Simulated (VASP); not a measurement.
VASP runs on Rh (space group Fm-3m) share one base input (PBE GGA, plane waves, VASP's PBE PAW potentials (set 64)) and change the settings named in each case.

INCAR:
```
SYSTEM  =  Rh
PREC  =  Accurate; ENCUT  =  300; LREAL  =  F
LASPH  =  T
EDIFF  =  1E-6; NELM  =  100; ALGO  =  Normal
LMAXMIX  =  4
ISMEAR  =  0; SIGMA  =  0.2
GGA  =  PE
ISIF  =  2
LWAVE  =  F; LCHARG  =  F
```

KPOINTS:
```
kpoints
0
G
  12 12 12
```

### POSCAR
```
Rh
1
    0.0000000000     1.8595970000     1.8595970000
    1.8595970000     0.0000000000     1.8595970000
    1.8595970000     1.8595970000     0.0000000000
Rh
1
Direct
  0.0000000000   0.0000000000   0.0000000000
```

POTCAR, in this order: Rh_pv (PBE.64 set). Program: vasp_std.

```csv
change,E(σ→0) (eV/atom),pressure (GPa),−TS (eV)
base run,-7.1723,27.87,-0.0186
GGA = PS,-8.1258,[?],[?]
"GGA_COMPAT = .FALSE., LNONCOLLINEAR = .TRUE., LSORBIT = .TRUE., MAGMOM = 0.0 0.0 0.0, program vasp_ncl",-7.3259,[?],[?]
KPOINTS 4×4×4 Γ-centred mesh,-7.6499,19.28,-0.0002
```

Problem. Some entries are withheld; supply them.

Solution. 
- GGA_COMPAT = .FALSE., LNONCOLLINEAR = .TRUE., LSORBIT = .TRUE., MAGMOM = 0.0 0.0 0.0, program vasp_ncl, pressure (GPa): 28.20
- GGA_COMPAT = .FALSE., LNONCOLLINEAR = .TRUE., LSORBIT = .TRUE., MAGMOM = 0.0 0.0 0.0, program vasp_ncl, −TS (eV): -0.0182
- GGA = PS, pressure (GPa): 15.59
- GGA = PS, −TS (eV): -0.0180

Energies of different potentials or functionals have different zeros.  At 300 eV the pressure can carry a Pulay error.

Left out are runs that ran out of time, are held back, or changed the cell or the kind of run, fixed moments of cells without a moment, rows past the twelfth, gaps on odd meshes, pressures of charged cells and columns that move by less than the noise.

The structure comes from a computed database's Rh entry; how it stands against other phases isn't given here. The cell was not relaxed at this level, its lattice was scaled by up to 2.5 %.
